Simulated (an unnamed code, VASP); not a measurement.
# AlGa7As8 (alloy, x = 0.875, one random ordering in a cell of 16 atoms (invented)) in two plane-wave programs, part 2 of 2

One calculation is typed for both programs; each brings its own data sets. How far apart do they land? The cell is generated by rule, not measured, and may not be a known phase. The cell is taken from a series of runs on this material, whose earlier steps may have relaxed, scaled, displaced or heated it; both programs get it as it stands.

VASP 6.6.1 and the unnamed code.

So far: The starting structure; VASP: relaxation of cell and atoms, r2SCAN.

### 3. The unnamed code: relaxation of cell and atoms, r2SCAN

Level of this step: the unnamed code beside VASP: Kohn-Sham DFT, plane waves, r2SCAN (unnamed code).

The unnamed code runs on its PAW soft_1 files.

The same cell, functional, mesh and smearing now go to the unnamed code, which takes its cutoff from its data sets.

input.yaml reads:

```yaml
crystal:
  lattice:
    - [0.0, 5.654, 5.654]
    - [5.654, 0.0, 5.654]
    - [5.654, 5.654, 0.0]
  atoms:
    - { symbol: Ga, position: [0.0, 0.0, 0.0] }
    - { symbol: Ga, position: [0.0, 0.5, 0.0] }
    - { symbol: Ga, position: [0.5, 0.5, 0.0] }
    - { symbol: Ga, position: [0.5, 0.0, 0.0] }
    - { symbol: Ga, position: [0.0, 0.5, 0.5] }
    - { symbol: Ga, position: [0.0, 0.0, 0.5] }
    - { symbol: Ga, position: [0.5, 0.0, 0.5] }
    - { symbol: Al, position: [0.5, 0.5, 0.5] }
    - { symbol: As, position: [0.875, 0.375, 0.875] }
    - { symbol: As, position: [0.875, 0.875, 0.875] }
    - { symbol: As, position: [0.375, 0.875, 0.875] }
    - { symbol: As, position: [0.375, 0.375, 0.875] }
    - { symbol: As, position: [0.875, 0.875, 0.375] }
    - { symbol: As, position: [0.875, 0.375, 0.375] }
    - { symbol: As, position: [0.375, 0.375, 0.375] }
    - { symbol: As, position: [0.375, 0.875, 0.375] }
kpoints:
  mp_grid: { grid: [4, 4, 4] }
hamiltonian:
  xc: r2scan
  pseudopotentials: { kind: paw, paw: { folder: soft_1 } }
scf:
  occupations: { method: gaussian, width: 0.02 }
output:
  forces: true
  stress: true
  eigenvalues: true
  write_density: true
  write_potential: true
  elf: true
  volumetric_format: npy
relax:
  adjacent_minimum: "off"
  f_tol: 0.005
  max_steps: 80
  cell: { stress_tol: 0.05 }
```

Launch:

```console
dft run input.yaml --threads 4 --pin off --max-ram 10240MiB --backend cpu --events-out ev --progress --plain --runs-dir out
```

Numbers of over 12 decimals in the logs are rounded to 6 here.

Log:

```text
Engine: dft, x86_64-unknown-linux-gnu
Pseudopotentials: kind: paw
Pseudopotential: Ga, paw, valence charge 13, recommended cutoff 500 eV (meta_gga), soft_1/Ga.paw
Pseudopotential: Al, paw, valence charge 3, recommended cutoff 500 eV (meta_gga), soft_1/Al.paw
Pseudopotential: As, paw, valence charge 15, recommended cutoff 500 eV (meta_gga), soft_1/As.paw
Functional definition: r2SCAN
  parameter k0 = 0.174
  parameter k1 = 0.065
  parameter a1 = 4.9479
  exchange = r2scan_x(k0 = k0, k1 = k1, a1 = a1)
  correlation = r2scan_c
Crystal: 16 atoms, lattice volume = 361.491 Å³
Basis set: ecut = 500 eV, 9257 PW (Γ), exchange–correlation on 240×240×240 points (64 copies of the dense FFT grid, shifted against one another)
Bands: 129, of which v1, the nominal top of the filled ones, is band 107 counted from 1 (106 counted from 0)
Symmetry: 24 space group operations
Space group: F-43m (ITA 216), of the structure as read, at distance tolerance 7.1e-5 Å
k-points: 8 of 64 (time reversal used)
Non-local potential: Ga, projectors of the file, l = 0: 2, l = 1: 2, l = 2: 3, l = 3: 1
Non-local potential: Al, projectors of the file, l = 0: 2, l = 1: 2, l = 2: 1
Non-local potential: As, projectors of the file, l = 0: 2, l = 1: 2, l = 2: 3, l = 3: 1
PAW form: soft (Blöchl's): semilocal exchange-correlation on the pseudo side does not see the compensation charge
PAW frozen core: Ga, regenerated for the run's functional (the file was generated under x = pbe(κ = 0.804, μ = 0.219515), c = pbe(β = 0.066725))
PAW frozen core: Al, regenerated for the run's functional (the file was generated under x = pbe(κ = 0.804, μ = 0.219515), c = pbe(β = 0.066725))
PAW frozen core: As, regenerated for the run's functional (the file was generated under x = pbe(κ = 0.804, μ = 0.219515), c = pbe(β = 0.066725))
PAW one-centre angular grid: Ga, 590 points (default); XC on 160 Gauss nodes
PAW one-centre angular grid: Al, 302 points (default); XC on 160 Gauss nodes
PAW one-centre angular grid: As, 590 points (default); XC on 160 Gauss nodes
Initial density: superposition of atomic densities (chi_scale 0.1, normalization cell, long waves kept (reshape's long-wave potential 0.02 eV rms))
Initial wavefunctions: pseudopotential atomic-orbital guess
Functional: x = r2scan, c = r2scan; τ floored in thin density (d = 2e-4 eV/Å³)
iter 1 solved again at ethr=2.20e-3 eV; its pass at ethr=3.10e-3 eV (dr2=4.71e0 eV) is discarded
SCF iter   1: F=—  HF=-65996.627255 eV  |F-HF|=—  |Δ(HF+E_count)|=         —  Δρ=4.86e-2  dr2=4.72e0  dr2_τ=5.05e-2  ethr=2.20e-3  ⟨swp⟩=1.1  Hψ=4991  notcnv=0
preconditioner: auto → Resta (q_TF=auto, 2.500 Å⁻¹)  ε∞=3.2  [insulator: Δε(μ)=0.981 eV  Ē_g=15.167 eV  σ=0.020 eV  W_gap=1.00  n_scr=112 (ndim 8)  ℏωp=22.6 eV  f_vac=0.000  D(μ)=0.00/eV (n_scr^D=0)  ε∞_Penn≈3.2]
SCF iter   2: F=—  HF=-65996.624540 eV  |F-HF|=—  |Δ(HF+E_count)|=   2.71e-3  Δρ=2.64e-2  dr2=1.61e0  dr2_τ=7.63e-3  ethr=2.20e-3  ⟨swp⟩=2.0  Hψ=1208  notcnv=0
SCF iter   3: F=—  HF=-65996.708467 eV  |F-HF|=—  |Δ(HF+E_count)|=   8.39e-2  Δρ=5.52e-3  dr2=1.10e-1  dr2_τ=1.47e-3  ethr=7.50e-4  ⟨swp⟩=3.1  Hψ=1858  notcnv=0
SCF iter   4: F=—  HF=-65996.609879 eV  |F-HF|=—  |Δ(HF+E_count)|=   9.86e-2  Δρ=2.48e-3  dr2=1.66e-2  dr2_τ=1.34e-4  ethr=5.13e-5  ⟨swp⟩=3.2  Hψ=2186  notcnv=0
SCF iter   5: F=—  HF=-65996.617672 eV  |F-HF|=—  |Δ(HF+E_count)|=   7.79e-3  Δρ=5.39e-4  dr2=7.57e-4  dr2_τ=3.32e-5  ethr=7.75e-6  ⟨swp⟩=2.0  Hψ=1904  notcnv=0
SCF iter   6: F=—  HF=-65996.616642 eV  |F-HF|=—  |Δ(HF+E_count)|=   1.03e-3  Δρ=2.10e-4  dr2=8.84e-5  dr2_τ=2.26e-6  ethr=3.54e-7  ⟨swp⟩=2.0  Hψ=1888  notcnv=0
SCF iter   7: F=—  HF=-65996.616811 eV  |F-HF|=—  |Δ(HF+E_count)|=   1.69e-4  Δρ=7.18e-5  dr2=1.42e-5  dr2_τ=2.31e-7  ethr=4.13e-8  ⟨swp⟩=2.0  Hψ=1888  notcnv=0
SCF iter   8: F=—  HF=-65996.616828 eV  |F-HF|=—  |Δ(HF+E_count)|=   1.75e-5  Δρ=1.65e-5  dr2=1.24e-6  dr2_τ=2.19e-8  ethr=6.63e-9  ⟨swp⟩=2.0  Hψ=1664  notcnv=0
SCF iter   9: F=—  HF=-65996.616828 eV  |F-HF|=—  |Δ(HF+E_count)|=   2.06e-7  Δρ=4.82e-6  dr2=1.27e-7  dr2_τ=2.76e-9  ethr=5.77e-10  ⟨swp⟩=2.0  Hψ=1888  notcnv=0
SCF iter  10: F=-65996.616828 eV  HF=-65996.616828 eV  |F-HF|=4.86e-9  |Δ(HF+E_count)|=   1.35e-7  Δρ=1.92e-6  dr2=1.35e-8  dr2_τ=1.51e-10  ethr=4.67e-11  ⟨swp⟩=9.2  Hψ=7213  notcnv=0
SCF 1 converged in 10 iterations: F = -65996.616828 eV  dr2 = 1.35e-8
  greatest PAW one-centre occupation: 0.999 electrons in one spin orbital (limit 2), on the As atom at site 10 (counted from 0), in its partial waves of l = 2
relax step   1: F+E_penalty+E_count = -65996.61682813 eV  Δ(F+E_penalty+E_count) = +0.000e0 eV  max|allowed force component| = 2.950e-2 eV/Å  Δτ_max = 0.0000 Å  P = +0.517 GPa  Ω = 361.491 Å³  (10 SCF iters, dr2 threshold 1.00e-7 eV, accepted)
Crystal: 16 atoms, lattice volume = 363.902 Å³
[...]
Internal energy: -65996.621253 eV  (E = F + TS)
E sigma→0 (E₀):  -65996.621253 eV
Fermi energy:    7.907473 eV
--- Per-component energies (eV) ---
  E_band       = -2679.279518
  E_kinetic    = 1582.760905
  E_local      = -28650.874660  (includes V_loc(G=0)·N_el)
  E_nonlocal   = -3772.580534
  E_hartree    = 16557.125130
  E_xc         = -966.372563
  E_vxc        = -1061.428020  (∫ρ·V_xc dr)
  E_paw        = -30718.551087  (= ΣΔE_a)
  E_vpaw       = -3946.527695  (= ΣTr[D̂ρ^β])
  E_aug_tail   = 0.000380  (compensation charges beyond the density's cutoff)
  E_vtau       = 55.119530  (kinetic-family band-sum trace: ∫τ·v_τ [+ j·A + Jᵃ·Aᵃ] dr)
  E_ewald      = -20011.838105
  E_core_change = -16.290720  (= ΣΔE_core)
  E_smearing   = -0.000000  (= −TS)
  E_closure    = 0.000000  (closes the sum)
  Σ components = -65996.621253   (vs F -65996.621253, Δ=0.00e0)
--- Forces (eV/Å), atoms counted from 1 ---
  atom   1  Ga    -0.00000000    -0.00000000    -0.00000000
  atom   2  Ga     0.00000000     0.00132422    -0.00000000
  atom   3  Ga    -0.00000000    -0.00000000    -0.00132422
  atom   4  Ga     0.00132422     0.00000000    -0.00000000
  atom   5  Ga    -0.00132422    -0.00000000    -0.00000000
  atom   6  Ga    -0.00000000    -0.00000000     0.00132422
  atom   7  Ga    -0.00000000    -0.00132422    -0.00000000
  atom   8  Al    -0.00000000     0.00000000     0.00000000
  atom   9  As     0.00097985    -0.00097985     0.00097985
  atom  10  As    -0.00097985    -0.00097985    -0.00097985
  atom  11  As    -0.00097985     0.00097985     0.00097985
  atom  12  As    -0.00222129    -0.00222129     0.00222129
  atom  13  As     0.00097985     0.00097985    -0.00097985
  atom  14  As     0.00222129    -0.00222129    -0.00222129
  atom  15  As     0.00222129     0.00222129     0.00222129
  atom  16  As    -0.00222129     0.00222129    -0.00222129
  max |Σ_I F_I| component: 2.69e-17 eV/Å
--- Stress (GPa, compression-positive) ---
       -0.003489      -0.000000       0.000000
        0.000000      -0.003489       0.000000
       -0.000000       0.000000      -0.003489
  P = ⅓ Tr σ = -0.0035 GPa (-0.035 kbar)
--- Band table (eV; the first three rows and the last of 8) ---
  k-point 0: bands = [... 103 lower, 6.2563, 7.3625, 7.3625, 7.3625, 8.4520, 8.7511, 8.7511, 8.7511, ... 18 higher]
  k-point 1: bands = [... 103 lower, 6.3556, 6.3556, 7.1359, 7.1359, 8.9522, 9.3639, 9.3639, 9.3880, ... 18 higher]
  k-point 2: bands = [... 103 lower, 6.6596, 6.6596, 6.7362, 6.7362, 9.2396, 9.3693, 9.8154, 9.8154, ... 18 higher]
  k-point 7: bands = [... 103 lower, 6.0265, 6.0944, 6.1141, 6.1149, 10.6162, 10.7507, 10.7865, 10.9094, ... 18 higher]
--- Relaxed structure (3 steps of the walk, 3 accepted, 1 SCFs on fresh bases) ---
  F+E_penalty+E_count = -65996.62125282 eV   max|allowed force component| = 2.221e-3 eV/Å   (the final SCF, on the basis selected at the relaxed cell)
  cell:  # Å, volume = 364.0397 Å³
    - [0, 5.667257, 5.667257]
    - [5.667257, 0, 5.667257]
    - [5.667257, 5.667257, 0]
  atoms:
    - { symbol: Ga, position: [0, 0, 0] }
    - { symbol: Ga, position: [0.000209786, 0.499790, 0.000209786] }
    - { symbol: Ga, position: [0.499790, 0.499790, 0.000209786] }
    - { symbol: Ga, position: [0.499790, 0.000209786, 0.000209786] }
    - { symbol: Ga, position: [0.000209786, 0.499790, 0.499790] }
    - { symbol: Ga, position: [0.000209786, 0.000209786, 0.499790] }
    - { symbol: Ga, position: [0.499790, 0.000209786, 0.499790] }
    - { symbol: Al, position: [0.5, 0.5, 0.5] }
    - { symbol: As, position: [0.875005, 0.374986, 0.875005] }
    - { symbol: As, position: [0.875005, 0.875005, 0.875005] }
    - { symbol: As, position: [0.374986, 0.875005, 0.875005] }
    - { symbol: As, position: [0.375108, 0.375108, 0.874677] }
    - { symbol: As, position: [0.875005, 0.875005, 0.374986] }
    - { symbol: As, position: [0.874677, 0.375108, 0.375108] }
    - { symbol: As, position: [0.375108, 0.375108, 0.375108] }
    - { symbol: As, position: [0.375108, 0.874677, 0.375108] }
```

The job ended after 2.5 min (4 threads of Intel Xeon at 2.50GHz (Skylake/Cascade Lake), shared host; peak memory 2.1 GiB).

### 4. Differences

Known differences besides the potentials themselves: VASP keeps PBE cores, the unnamed code makes them for the functional; the data sets hold 214 valence electrons in the unnamed code (on its PAW soft_1 files) and 134 in VASP; the cutoff is 500 eV in the unnamed code and 550 eV in VASP. Total energies have different zeros and are not compared.

Compared:

```
                                         quantity  unnamed   VASP  difference
                                      volume (Å³)  364.04  364.58     -0.15 %
edge a after relaxation, in the typed setting (Å)   8.015   8.019     -0.05 %
```

### 5. Results

| Property | Result |
| --- | --- |
| difference in volume (relaxation of cell and atoms, r2SCAN) | -0.15 % |

The difference in volume is -0.15 % (relaxation of cell and atoms, r2SCAN), within the 1.2 % picked in this series as the mark of a large difference, as far as the stopping tolerances let one tell. The data sets hold unlike numbers of valence electrons (214 in the unnamed code and 134 in VASP), so part of the differences may come from the potentials. Such differences can come from data sets, numerical settings and the points named under the comparisons, not from the functional's error against experiment.

[Lines on the potential files, build, host, timing and source positions are cut from VASP's logs without a mark.]

[Logs are printed without paths, hosts, clocks, repeated set-up lines and the standing remarks that a program may print on its own settings, such as how far it seeks lower states.]

[Hosts, paths, dates, database ids (printed as entryN), source tags and the programs' standing remarks are cut or masked in the printed files.]

[VASP runs that did not converge can be left out without a line of their own.]
